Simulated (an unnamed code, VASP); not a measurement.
# TiSi: VASP beside the unnamed code, part 2 of 2

Aim: how closely do two programs agree when they are given the same cell, functional and k mesh? The cell is generated by rule, not measured, and may not be a known phase. The cell is taken from a series of runs on this material, whose earlier steps may have relaxed, scaled, displaced or heated it; both programs get it as it stands.

VASP 6.6.1 and the unnamed code.

So far: The structure; VASP: zone-centre phonons, PBEsol.

The structure was built from a prototype and need not be the compound's stable phase.

## Step 3: unnamed code: zone-centre phonons, PBEsol

Level of this step: the unnamed code beside VASP: Kohn-Sham DFT, plane waves, PBEsol (unnamed code).

The unnamed code runs on its default PAW (the set named soft_2) files.

The same cell, functional, mesh and smearing now go to the unnamed code, which takes its cutoff from its data sets.

File input.yaml:

```yaml
crystal:
  lattice:
    - [0.0, 2.5186572446, 2.5186572446]
    - [2.5186572446, 0.0, 2.5186572446]
    - [2.5186572446, 2.5186572446, 0.0]
  atoms:
    - { symbol: Ti, position: [0.0, 0.0, 0.0] }
    - { symbol: Si, position: [0.5, 0.5, 0.5] }
kpoints:
  mp_grid: { grid: [12, 12, 12] }
hamiltonian:
  xc: pbesol
scf:
  occupations: { method: methfessel_paxton, width: 0.15 }
output:
  eigenvalues: true
phonons:
  method: dfpt
  qmesh: [4, 4, 4]
  temperatures: { t_max: 1000, t_step: 50 }
  qpath:
    path:
      - [[0.0, 0.0, 0.0], [0.5, 0.0, 0.5], [0.625, 0.25, 0.625]]
      - [[0.375, 0.375, 0.75], [0.0, 0.0, 0.0], [0.5, 0.5, 0.5], [0.5, 0.25, 0.75], [0.5, 0.0, 0.5]]
    npoints: 10
```

Command:

```console
$ dft run input.yaml --threads 4 --pin off --max-ram 7168MiB --backend cpu --events-out ev --progress --plain --runs-dir out
```

Numbers of over 12 decimals in the logs are rounded to 6 here.

Log:

```text
Engine: dft, x86_64-unknown-linux-gnu
Pseudopotentials: kind: paw
Pseudopotential: Ti, paw, valence charge 12, recommended cutoff 420 eV (normal), Ti.paw
Pseudopotential: Si, paw, valence charge 4, recommended cutoff 420 eV (normal), Si.paw
Functional definition: PBEsol
  exchange = pbesol_x
  correlation = pbesol_c
Crystal: 2 atoms, lattice volume = 31.955 Å³
Basis set: ecut = 420 eV, 609 PW (Γ), exchange–correlation on 48×48×48 points (8 copies of the dense FFT grid, shifted against one another)
Bands: 12, of which v1, the nominal top of the filled ones, is band 8 counted from 1 (7 counted from 0)
Symmetry: 48 space group operations
k-points: 72 of 1728
Non-local potential: Ti, projectors of the file, l = 0: 3, l = 1: 2, l = 2: 3, l = 3: 1
Non-local potential: Si, projectors of the file, l = 0: 2, l = 1: 2, l = 2: 2
PAW form: soft (Blöchl's): semilocal exchange-correlation on the pseudo side does not see the compensation charge
PAW frozen core: Ti, regenerated for the run's functional, and the local potential with it (the file was generated under x = pbe(κ = 0.804, μ = 0.219515), c = pbe(β = 0.066725))
PAW frozen core: Si, regenerated for the run's functional, and the local potential with it (the file was generated under x = pbe(κ = 0.804, μ = 0.219515), c = pbe(β = 0.066725))
PAW one-centre angular grid: Ti, 590 points (default); XC on 64 Gauss nodes
PAW one-centre angular grid: Si, 110 points (default); XC on 64 Gauss nodes
Initial density: superposition of atomic densities (neutral atoms: chi_scale 0, normalization atom), corrected by the library's trained network
Initial wavefunctions: pseudopotential atomic-orbital guess
Functional: x = pbesol(κ = 0.804, μ = 0.123457), c = pbesol(β = 0.046)
SCF iter   1: F=—  HF=-3096.372918 eV  |F-HF|=—  |Δ(HF+E_count)|=         —  Δρ=8.51e-3  dr2=2.24e-2  ethr=1.77e-3  ⟨swp⟩=5.0  Hψ=4613  notcnv=0
preconditioner: auto → none  [metal: Δε(μ)=0.004 eV  Ē_g=5.861 eV  σ=0.150 eV  W_gap=0.02  n_scr=8 (ndim 8)  ℏωp=18.6 eV  f_vac=0.000  D(μ)=0.58/eV (n_scr^D=0)  sad-step TF]
SCF iter   2: F=—  HF=-3096.369944 eV  |F-HF|=—  |Δ(HF+E_count)|=   2.97e-3  S|Δr|=    0.00e0  Δρ=4.94e-3  dr2=8.22e-3  ethr=1.40e-4  ⟨swp⟩=1.0  Hψ=1440  notcnv=0
SCF iter   3: F=—  HF=-3096.368395 eV  |F-HF|=—  |Δ(HF+E_count)|=   1.55e-3  S|Δr|=    0.00e0  Δρ=3.35e-4  dr2=4.42e-5  ethr=5.14e-5  ⟨swp⟩=2.2  Hψ=1058  notcnv=0
SCF iter   4: F=—  HF=-3096.368393 eV  |F-HF|=—  |Δ(HF+E_count)|=   2.47e-6  S|Δr|=    0.00e0  Δρ=6.38e-5  dr2=6.04e-7  ethr=2.76e-7  ⟨swp⟩=2.8  Hψ=1454  notcnv=0
SCF iter   5: F=—  HF=-3096.368395 eV  |F-HF|=—  |Δ(HF+E_count)|=   2.61e-6  S|Δr|=    0.00e0  Δρ=8.03e-6  dr2=7.34e-9  ethr=3.77e-9  ⟨swp⟩=2.1  Hψ=1380  notcnv=0
SCF iter   6: F=—  HF=-3096.368395 eV  |F-HF|=—  |Δ(HF+E_count)|=   8.68e-9  S|Δr|=    0.00e0  Δρ=7.42e-7  dr2=9.12e-11  ethr=4.59e-11  ⟨swp⟩=2.6  Hψ=1425  notcnv=0
SCF iter   7: F=-3096.368395 eV  HF=-3096.368395 eV  |F-HF|=1.36e-12  |Δ(HF+E_count)|=  2.77e-11  S|Δr|=    0.00e0  Δρ=5.29e-8  dr2=5.76e-13  ethr=1.00e-12  ⟨swp⟩=5.0  Hψ=3421  notcnv=0
SCF 1 converged in 7 iterations: F = -3096.368395 eV  dr2 = 5.76e-13
  greatest PAW one-centre occupation: 0.999 electrons in one spin orbital (limit 2), on the Ti atom at site 0 (counted from 0), in its partial waves of l = 0
Initial density: read from a saved state, or passed on in memory by an earlier SCF of this step, an earlier step, the calling program or the single point that the run made first
iter 1 solved again at ethr=8.59e-9 eV; its pass at ethr=3.10e-3 eV (dr2=1.38e-6 eV) is discarded
SCF iter   1: F=—  HF=-3096.368395 eV  |F-HF|=—  |Δ(HF+E_count)|=         —  Δρ=6.75e-8  dr2=1.03e-12  ethr=8.59e-9  ⟨swp⟩=3.0  Hψ=7385  notcnv=0
eigensolver tolerance schedule: the retry pair's looser diagonalisation over-reported the residual by 1339427.80 of it (diagonalisation noise at an unbounded share of the residual, at the tolerance the schedule requests for it); recorded, not acted on — ethr = c·dr2/N_el stays at c = 1.0e-1
preconditioner: auto → none  [metal: Δε(μ)=0.051 eV  Ē_g=5.806 eV  σ=0.150 eV  W_gap=0.28  n_scr=8 (ndim 8)  ℏωp=18.6 eV  f_vac=0.000  D(μ)=0.61/eV (n_scr^D=0)]
SCF iter   2: F=-3096.368395 eV  HF=-3096.368395 eV  |F-HF|=0.00e0  |Δ(HF+E_count)|=  8.72e-10  S|Δr|=    0.00e0  Δρ=4.47e-8  dr2=2.16e-13  ethr=1.00e-12  ⟨swp⟩=4.9  Hψ=3160  notcnv=0
SCF 2 converged in 2 iterations: F = -3096.368395 eV  dr2 = 2.16e-13
phonons: the bands overlap, so this run is a metal and interpolates without the dipole-dipole term. If the crystal is really an insulator or semiconductor, its LO-TO splitting is missing
NSCF: frozen V_eff on 72 k-points
NSCF: frozen V_eff on 163 k-points
DFPT response loops at q = (0, 0, 0) (fractional): preconditioner auto → Kerker (q_TF=auto, 2.431 Å⁻¹) (partly filled bands, converged f_vac=0.000); β = 1.00, the filter's whole step (`scf.mixing.beta` (0.50) is not read by the response loops under this deck's `scf.mixing.preconditioner`; to damp them name `kerker` or `kerker_dos`, under which they read `scf.mixing.beta`, and type it under 1.00, their step now; both keys bind the ground state too); Broyden in place of MSR1
NSCF: frozen V_eff on 1872 k-points
DFPT response loops at q = (0, 0, 0.25) (fractional): mixed as the last ones told, above
NSCF: frozen V_eff on 952 k-points
DFPT response loops at q = (0, 0, -0.5) (fractional): mixed as the last ones told, above
NSCF: frozen V_eff on 1020 k-points
DFPT response loops at q = (0, 0.25, 0.25) (fractional): mixed as the last ones told, above
NSCF: frozen V_eff on 3456 k-points
DFPT response loops at q = (0, 0.25, -0.5) (fractional): mixed as the last ones told, above
NSCF: frozen V_eff on 1872 k-points
DFPT response loops at q = (0, 0.25, -0.25) (fractional): mixed as the last ones told, above
NSCF: frozen V_eff on 560 k-points
DFPT response loops at q = (0, -0.5, -0.5) (fractional): mixed as the last ones told, above
NSCF: frozen V_eff on 1020 k-points
DFPT response loops at q = (0.25, -0.5, -0.25) (fractional): mixed as the last ones told, above
SCF converged after 7 iterations
Stability not checked: this state was not tested for a lower state beside it, because cold or Methfessel-Paxton smearing, or corrected tetrahedra, fill the levels in a way that the test cannot read (fill_not_monotonic; see scf.lower_state_search)
Free energy (F): -3096.368395 eV
Harris-Foulkes:  -3096.368395 eV  (|F-HF|=1.36e-12)
Internal energy: -3096.368525 eV  (E = F + TS)
E sigma→0 (E₀):  -3096.368428 eV
Entropy (-TS):   0.000129 eV (0.065 meV/atom)
Fermi energy:    11.458700 eV
--- Per-component energies (eV) ---
  E_band       = -155.738346
  E_kinetic    = 314.927208
  E_local      = -987.155713  (includes V_loc(G=0)·N_el)
  E_nonlocal   = 36.569508
  E_hartree    = 411.812499
  E_xc         = -152.935932
  E_vxc        = -170.314751  (∫ρ·V_xc dr)
  E_paw        = -1521.730713  (= ΣΔE_a)
  E_vpaw       = -173.389705  (= ΣTr[D̂ρ^β])
  E_aug_tail   = 0.000105  (compensation charges beyond the density's cutoff)
  E_ewald      = -1198.026431
  E_core_change = 0.170945  (= ΣΔE_core)
  E_smearing   = 0.000129  (= −TS)
  E_closure    = 0.000000  (closes the sum)
  Σ components = -3096.368395   (vs F -3096.368395, Δ=0.00e0)
--- Band table (eV; the first three rows and the last of 72) ---
  k-point 0: bands = [... 4 lower, 1.1220, 11.4303, 11.4303, 11.4303, 11.8328, 11.8328, 14.9194, 14.9194]
  k-point 1: bands = [... 4 lower, 1.2477, 11.1811, 11.3963, 11.3963, 11.7046, 11.7046, 14.6933, 15.2648]
  k-point 2: bands = [... 4 lower, 1.6184, 10.4532, 10.9667, 10.9667, 11.8665, 11.8665, 14.2804, 16.0532]
  k-point 71: bands = [... 4 lower, 4.6671, 8.4356, 8.4356, 9.4208, 13.4509, 13.4509, 13.6528, 13.6568]
--- Phonons (Γ-DFPT): 2 representative perturbations + reference (Σ response iterations 6) ---
  ASR residual: 1.400e-5 → 0.000e0 eV/Å²; symmetrization residual: 2.979e-6 eV/Å²
  ASR residual per site (eV/Å²): 1.40e-5 1.34e-5
  Γ frequencies (cm⁻¹): 0.00 0.00 0.00 410.94 410.94 410.94
--- Phonons (arbitrary-q DFPT): 8 irreducible q on the 4×4×4 mesh ---
  q = [0.0000, 0.0000, 0.0000] (star 1, of the zone-centre solve; hermiticity 5.42e-7, symmetrization 5.97e-13): -0.00 -0.00 -0.00 410.94 410.94 410.94
  q = [0.0000, 0.0000, 0.2500] (star 8, 2 solved perturbations on 936 of 1728 k-point pairs; hermiticity 2.00e-7, symmetrization 4.12e-8): 138.67 138.67 174.02 379.87 379.87 393.22
  q = [0.0000, 0.0000, -0.5000] (star 4, 2 solved perturbations on 476 of 1728 k-point pairs; hermiticity 3.71e-8, symmetrization 1.86e-8): 241.01 241.01 294.27 322.93 322.93 349.54
  q = [0.0000, 0.2500, 0.2500] (star 6, 4 solved perturbations in 1608 linear systems a pass and spin channel, the states on 510 of 1728 k-point pairs; hermiticity 5.31e-7, symmetrization 1.95e-7): 79.93 79.93 247.01 332.86 396.93 396.93
  q = [0.0000, 0.2500, -0.5000] (star 24, 4 solved perturbations in 5328 linear systems a pass and spin channel, the states on 1728 of 1728 k-point pairs; hermiticity 5.92e-7, symmetrization 2.78e-7): 186.89 187.32 208.64 359.66 360.65 383.21
  q = [0.0000, 0.2500, -0.2500] (star 12, 4 solved perturbations in 2892 linear systems a pass and spin channel, the states on 936 of 1728 k-point pairs; hermiticity 4.13e-7, symmetrization 5.43e-8): 98.38 237.34 274.12 330.09 344.91 394.34
  q = [0.0000, -0.5000, -0.5000] (star 3, 4 solved perturbations in 886 linear systems a pass and spin channel, the states on 280 of 1728 k-point pairs; hermiticity 3.28e-7, symmetrization 4.52e-9): 117.66 122.43 122.43 369.19 380.96 380.96
  q = [0.2500, -0.5000, -0.2500] (star 6, 4 solved perturbations in 1544 linear systems a pass and spin channel, the states on 510 of 1728 k-point pairs; hermiticity 3.88e-7, symmetrization 1.02e-8): 130.10 130.10 264.43 338.53 384.16 384.16
  sum rule: each row above includes the acoustic sum rule's correction from the zone centre's row sums; it moved no ω² by more than (0.36 cm⁻¹)²
  mesh force constants: q→R imaginary residual 5.52e-18; ASR residual 1.400e-5 → 0.000e0 eV/Å²; symmetrization residual 7.105e-15 eV/Å²
  interpolated dispersion: 62 rows × 6 modes
  density of states and harmonic sums: on the 24×24×24 q-mesh, interpolated from the force constants of a 4×4×4 supercell (no non-analytic term)
  largest difference from the sums on the solved wave vectors: F 1.05e-2 eV, S 1.45e-5 and C_V 4.02e-6 eV/K
  zero-point energy: 0.102086 eV/cell   skipped modes (ω ≤ 0): 3   left out of the sums: 3.62e-5 of the cell's modes: C_V's classical limit lies that fraction below 3 k_B per atom; for a crystal, a wire or a layer, F and S can be off by more, and a phonons.interpolated_qmesh denser along its periods is the remedy for the sampling
```

Elapsed: 1.8 min, on 4 threads of AMD EPYC 7R43 (Zen 3), shared host; peak memory 1.7 GiB.

## Step 4: Side by side

Known differences besides the potentials themselves: VASP's run holds the zone centre alone; the cutoff is 420 eV in the unnamed code and 500 eV in VASP; the unnamed code makes its cores anew for this functional, VASP keeps those of its PBE data sets. Total energies have different zeros and are not compared.

The two programs side by side:

```tsv
quantity	unnamed code	VASP	difference
optical mode 1 to 3 (cm⁻¹)	410.9	411.9	-0.24 %
```

Modes are paired by rising frequency, not by their patterns, so a pair may set unlike modes beside each other; they are those without the splitting of longitudinal modes.

## Step 5: Results

- r.m.s. difference of the optical zone-centre modes, each program's sorted by frequency (zone-centre phonons, PBEsol): 0.98 cm⁻¹

**Reading.** The r.m.s. difference of the optical zone-centre modes, each program's sorted by frequency is 0.98 cm⁻¹ (zone-centre phonons, PBEsol). How closely two codes agree says nothing of how well the functional describes the real material.

[Lines on the potential files, build, host, timing and source positions are cut from VASP's logs without a mark.]

[Logs are printed without paths, hosts, clocks, repeated set-up lines and the standing remarks that a program may print on its own settings, such as how far it seeks lower states.]

[Hosts, paths, dates, database ids (printed as entryN), source tags and the programs' standing remarks are cut or masked in the printed files.]

[VASP runs that did not converge can be left out without a line of their own.]
